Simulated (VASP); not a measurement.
All values below come from PBE GGA, VASP's PBE PAW potentials (set 64) (plane waves; VASP).

VASP input:

File POSCAR:
```
Ga in layer 3 of a Ge(100) film
1
    8.1458700000     0.0000000000     0.0000000000
    0.0000000000     8.1458700000     0.0000000000
    0.0000000000     0.0000000000    31.3220000000
Ge Ga H
43 1 16
Direct
  0.9999917408   0.9999969071   0.2703525988
  0.2498107995   0.0000076619   0.3156019521
  0.2501504245   0.2498059129   0.3619375305
  0.9999913759   0.2501280941   0.4080263213
  0.0000049183   0.0000024180   0.4539125869
  0.2504282660   0.9999843274   0.5000595609
  0.2483106813   0.2515968296   0.5459921722
  0.0001152825   0.2468907658   0.5923536636
  0.2495030066   0.0000715392   0.6845846990
  0.2513484821   0.2484136771   0.7296729695
  0.9999901771   0.5000043359   0.2703514334
  0.2499172016   0.4999983651   0.3156906775
  0.2501482895   0.7501793889   0.3619361186
  0.9999910405   0.7498777169   0.4080297874
  0.0000165672   0.4999893992   0.4539248546
  0.2516986716   0.5000244344   0.4998110789
  0.2481464010   0.7484047038   0.5460243213
  0.0001253706   0.7544530362   0.5926136322
  0.0000169130   0.5002076646   0.6375265903
  0.2492347064   0.4999673954   0.6844706589
  0.2512489272   0.7515856888   0.7296521260
  0.5000013262   0.9999998293   0.2704037945
  0.7501875431   0.0000076879   0.3156023944
  0.7498337233   0.2497972737   0.3619332845
  0.5000237073   0.2503911306   0.4079954397
  0.4999863155   0.0000080162   0.4538545790
  0.7495752847   0.9999832942   0.5000527795
  0.7516877684   0.2514424558   0.5460238306
  0.4999427316   0.2494877803   0.5919151274
  0.5002052091   0.9999789684   0.6386676392
  0.7530704504   0.0000864063   0.6841928016
  0.7486922889   0.2481230500   0.7296194713
  0.4999969493   0.5000038666   0.2703799379
  0.7500780538   0.4999984246   0.3156923368
  0.7498360474   0.7501879701   0.3619318345
  0.5000239871   0.7496437126   0.4080027394
  0.4999532926   0.4999491505   0.4536822630
  0.7483944915   0.5000243892   0.4998333089
  0.7518559497   0.7485552754   0.5460559081
  0.4999706802   0.7505301729   0.5919019853
  0.5000181217   0.4999914208   0.6381233462
  0.7507643305   0.4999687341   0.6844989806
  0.7487893283   0.7518840232   0.7295981826
  0.0007262446   0.0006989010   0.6382962861
  0.9999979446   0.1494413900   0.2396561724
  0.9999977229   0.8505546552   0.2396540323
  0.3997900042   0.2511999643   0.7606006854
  0.1011028923   0.2502074673   0.7601930002
  0.9999974457   0.6495084873   0.2396660356
  0.9999972453   0.3504947607   0.2396669440
  0.3997449498   0.7488402269   0.7605781478
  0.1010827861   0.7498133137   0.7601970371
  0.4999934705   0.1494260127   0.2396711417
  0.4999932842   0.8505745859   0.2396701474
  0.8988633612   0.2502730027   0.7602009939
  0.6002022032   0.2512030707   0.7606059213
  0.4999950103   0.6494849726   0.2396715546
  0.4999947849   0.3505188331   0.2396721265
  0.8988824635   0.7497475694   0.7602050040
  0.6002443626   0.7488344916   0.7605844715
```

**INCAR**
```
! general
SYSTEM   =  Ga in layer 3 of a Ge(100) film
PREC     =  Normal
ENCUT    =  450
LREAL    =  Auto
LASPH    =  .TRUE.
SYMPREC  =  1E-4

! electronic loop
EDIFF    =  1E-6
NELM     =  100
NELMIN   =  4
ALGO     =  Normal
LMAXMIX  =  4

! smearing
ISMEAR   =  0
SIGMA    =  0.05

! functional
GGA      =  PE

! spin
ISPIN    =  2
MAGMOM   =  60*0.0167
NUPDOWN  =  1

! output
LWAVE    =  .FALSE.
LCHARG   =  .FALSE.
LORBIT   =  11
LVHAR    =  .TRUE.

! other
LDIPOL   =  .TRUE.
IDIPOL   =  3
DIPOL    =  0.5 0.5 0.5
```

File KPOINTS:
```
Automatic mesh
0
Gamma
3 3 1
0 0 0
```

POTCAR, in this order: Ge Ga H (PBE.64 set). Program: vasp_std. Read from the step before: WAVECAR.

What VASP printed:

**OUTCAR**
```
 ion  position               nearest neighbor table
   1  1.000  1.000  0.270-  45 1.55  46 1.55  23 2.48   2 2.48
   2  0.250  0.000  0.316-   1 2.48  22 2.48   3 2.50  13 2.50
   3  0.250  0.250  0.362-  25 2.49   4 2.50   2 2.50  12 2.50
   4  1.000  0.250  0.408-  15 2.49   5 2.49   3 2.50  24 2.50
   5  0.000  0.000  0.454-  14 2.49   4 2.49  27 2.50   6 2.50
   6  0.250  1.000  0.500-  26 2.50   5 2.50   7 2.50  17 2.50
   7  0.248  0.252  0.546-  16 2.49   8 2.49  29 2.50   6 2.50
   8  0.000  0.247  0.592-  44 2.47   7 2.49  28 2.49  19 2.50
   9  0.250  0.000  0.685-  10 2.47  21 2.47  44 2.49  30 2.50
  10  0.251  0.248  0.730-  47 1.55  48 1.55   9 2.47  20 2.49
  11  1.000  0.500  0.270-  49 1.55  50 1.55  34 2.48  12 2.48
  12  0.250  0.500  0.316-  11 2.48  33 2.48  13 2.50   3 2.50
  13  0.250  0.750  0.362-  36 2.50  14 2.50   2 2.50  12 2.50
  14  1.000  0.750  0.408-  15 2.49   5 2.49  13 2.50  35 2.50
  15  0.000  0.500  0.454-   4 2.49  14 2.49  38 2.50  16 2.50
  16  0.252  0.500  0.500-  37 2.49   7 2.49  17 2.49  15 2.50
  17  0.248  0.748  0.546-  16 2.49  18 2.49   6 2.50  40 2.50
  18  0.000  0.754  0.593-  44 2.46  17 2.49  39 2.49  19 2.50
  19  0.000  0.500  0.638-   8 2.50  18 2.50  20 2.51  42 2.51
  20  0.249  0.500  0.684-  10 2.49  21 2.49  41 2.51  19 2.51
  21  0.251  0.752  0.730-  51 1.55  52 1.55   9 2.47  20 2.49
  22  0.500  1.000  0.270-  53 1.55  54 1.55  23 2.48   2 2.48
  23  0.750  0.000  0.316-   1 2.48  22 2.48  24 2.50  35 2.50
  24  0.750  0.250  0.362-  25 2.49   4 2.50  23 2.50  34 2.50
...
```

File OSZICAR:
```
       N       E                     dE             d eps       ncg     rms          rms(c)
DAV:   1    -0.244509326571E+03   -0.24451E+03   -0.28545E-03  3704   0.214E-01    0.428E-02
DAV:   2    -0.244509888626E+03   -0.56205E-03   -0.14142E-02  4096   0.484E-01    0.694E-02
DAV:   3    -0.244508623231E+03    0.12654E-02   -0.41704E-03  3904   0.269E-01    0.591E-03
DAV:   4    -0.244508625718E+03   -0.24872E-05   -0.67823E-05  3248   0.150E-02    0.409E-03
DAV:   5    -0.244508625491E+03    0.22731E-06   -0.94000E-06  3136   0.599E-03
   1 F= -.24450863E+03 E0= -.24450548E+03  d E =-.628897E-02  mag=     1.0000
```

### OUTCAR
```
------------------------ aborting loop because EDIFF is reached ----------------------------------------
  FORCE on cell =-STRESS in cart. coord.  units (eV):
  Direction    XX          YY          ZZ          XY          YZ          ZX
  --------------------------------------------------------------------------------------
  Total        8.5729058      9.3696676     -0.6316513      0.0030375      0.0417338     -0.0988542
  in kB        6.6086720      7.2228789     -0.4869266      0.0023415      0.0321717     -0.0762046
  external PRESSURE =       4.4482081 kB  Pullay stress =       0.0000000 kB
  volume of cell :     2078.38
      direct lattice vectors                 reciprocal lattice vectors
     8.145870000  0.000000000  0.000000000     0.122761596  0.000000000  0.000000000
     0.000000000  8.145870000  0.000000000     0.000000000  0.122761596  0.000000000
     0.000000000  0.000000000 31.322000000     0.000000000  0.000000000  0.031926441
 POSITION                                       TOTAL-FORCE (eV/Angst)
 -----------------------------------------------------------------------------------
      8.14580      8.14584      8.46798         0.000467      0.000845      0.000427
      2.03493      0.00006      9.88528         0.005416     -0.000440      0.009806
      2.03769      2.03489     11.33661        -0.008333      0.002716     -0.063357
      8.14580      2.03751     12.78020        -0.000805     -0.003526     -0.040250
      0.00004      0.00002     14.21745         0.000705      0.001768      0.018009
      2.03996      8.14574     15.66287        -0.003866     -0.002517      0.021252
      2.02271      2.04948     17.10157         0.010292     -0.018414     -0.018099
      0.00094      2.01114     18.55370         0.004011      0.050163      0.024284
      2.03242      0.00058     21.44256        -0.118612      0.002999     -0.072497
      2.04745      2.02355     22.85482         0.023526      0.048778      0.018155
      8.14579      4.07297      8.46795         0.000242      0.000492      0.012323
      2.03579      4.07292      9.88806         0.002757      0.000155      0.005072
      2.03768      6.11086     11.33656        -0.007422      0.000167     -0.062282
      8.14580      6.10841     12.78031        -0.000758      0.003781     -0.040574
      0.00013      4.07285     14.21783         0.000937      0.000453      0.004771
      2.05030      4.07313     15.65508        -0.005238      0.001911     -0.052799
      2.02137      6.09641     17.10257        -0.005668      0.025842     -0.000053
      0.00102      6.14568     18.56184        -0.007871     -0.125767     -0.022765
      0.00014      4.07463     19.96861        -0.003591      0.005019      0.035956
      2.03023      4.07267     21.43899        -0.023044     -0.000406      0.019058
      2.04664      6.12232     22.85416         0.029609     -0.042913      0.017279
      4.07295      8.14587      8.46959        -0.000387      0.000667      0.009014
      6.11093      0.00006      9.88530        -0.006409     -0.000435      0.009059
      6.10805      2.03482     11.33647         0.010349      0.003340     -0.063831
      4.07313      2.03965     12.77923        -0.001641     -0.037055     -0.063185
      4.07282      0.00007     14.21563        -0.000301      0.002456     -0.005594
      6.10594      8.14573     15.66265         0.003383     -0.002561      0.020840
      6.12315      2.04822     17.10256        -0.009198     -0.013616     -0.014851
      4.07247      2.03230     18.53997        -0.001728     -0.010073      0.023670
      4.07461      8.14570     20.00435         0.019314      0.000703      0.035511
      6.13441      0.00070     21.43029        -0.002759     -0.002380     -0.007407
      6.09875      2.02118     22.85314        -0.005611      0.052453      0.020571
      4.07291      4.07297      8.46884         0.000022      0.000544      0.014496
      6.11004      4.07292      9.88812        -0.004059      0.000141      0.004672
      6.10807      6.11093     11.33643         0.009421     -0.000447     -0.062771
      4.07313      6.10650     12.77946        -0.001660      0.032630     -0.062159
      4.07255      4.07252     14.21024         0.007670      0.006337     -0.022453
      6.09632      4.07313     15.65578        -0.002120      0.001697     -0.050382
      6.12452      6.09763     17.10356         0.009055      0.021090      0.002393
      4.07270      6.11372     18.53955        -0.002482      0.008714      0.018079
      4.07308      4.07287     19.98730         0.004402      0.003779      0.068883
      6.11563      4.07268     21.43988         0.025143     -0.000235      0.023519
      6.09954      6.12475     22.85247        -0.017373     -0.048794      0.021838
      0.00592      0.00569     19.99272         0.060109      0.018263      0.118848
      8.14585      1.21733      7.50651        -0.000172      0.030426      0.036329
      8.14585      6.92851      7.50644        -0.000168     -0.028953      0.036872
      3.25664      2.04624     23.82353         0.053133      0.048434      0.015478
      0.82357      2.03816     23.81077        -0.032975     -0.001346     -0.044053
      8.14585      5.29081      7.50682        -0.000148      0.027871      0.038558
      8.14585      2.85508      7.50685        -0.000146     -0.026596      0.038751
      3.25627      6.09996     23.82283         0.051060     -0.046186      0.012070
      0.82341      6.10788     23.81089        -0.033250      0.002203     -0.044270
      4.07288      1.21720      7.50698         0.000109      0.025478      0.042441
      4.07288      6.92867      7.50695         0.000110     -0.024167      0.042697
      7.32202      2.03869     23.81102         0.025609      0.001824     -0.047072
      4.88917      2.04627     23.82370        -0.038570      0.035182     -0.005953
      4.07289      5.29062      7.50699        -0.000012      0.025917      0.041327
      4.07289      2.85528      7.50701        -0.000005     -0.024651      0.041460
      7.32218      6.10735     23.81114         0.025684     -0.000913     -0.047474
      4.88951      6.09991     23.82303        -0.036150     -0.032846     -0.009637
 -----------------------------------------------------------------------------------
    total drift:                                0.000949     -0.034081     -0.278978
  FREE ENERGIE OF THE ION-ELECTRON SYSTEM (eV)
  ---------------------------------------------------
  free  energy   TOTEN  =      -244.5086254910 eV

  energy  without entropy=     -244.5023365176  energy(sigma->0) =     -244.50548100

 total charge

# of ion       s       p       d       tot
------------------------------------------
    1        1.102   1.364   0.081   2.547
    2        1.122   1.231   0.053   2.406
    3        1.129   1.209   0.054   2.393
    4        1.132   1.210   0.054   2.396
    5        1.133   1.207   0.054   2.395
    6        1.135   1.201   0.053   2.389
    7        1.135   1.203   0.054   2.392
    8        1.140   1.213   0.050   2.404
    9        1.128   1.238   0.049   2.415
   10        1.102   1.361   0.081   2.544
   11        1.102   1.362   0.081   2.545
   12        1.122   1.230   0.052   2.404
   13        1.129   1.209   0.054   2.392
   14        1.132   1.210   0.054   2.396
   15        1.134   1.205   0.054   2.392
   16        1.135   1.209   0.055   2.399
   17        1.135   1.202   0.054   2.391
   18        1.141   1.211   0.050   2.402
   19        1.132   1.195   0.053   2.380
   20        1.123   1.220   0.051   2.394
   21        1.102   1.361   0.081   2.544
   22        1.102   1.363   0.081   2.545
   23        1.122   1.232   0.053   2.406
   24        1.129   1.209   0.054   2.393
...
```
(Selected blocks of OUTCAR.)

This is a single-point run at fixed geometry. Its electronic loop converged, but the atoms are not fully relaxed: forces of up to 0.14 eV/Å remain.

The cell is a thin slab with vacuum, built from Ge (diamond).
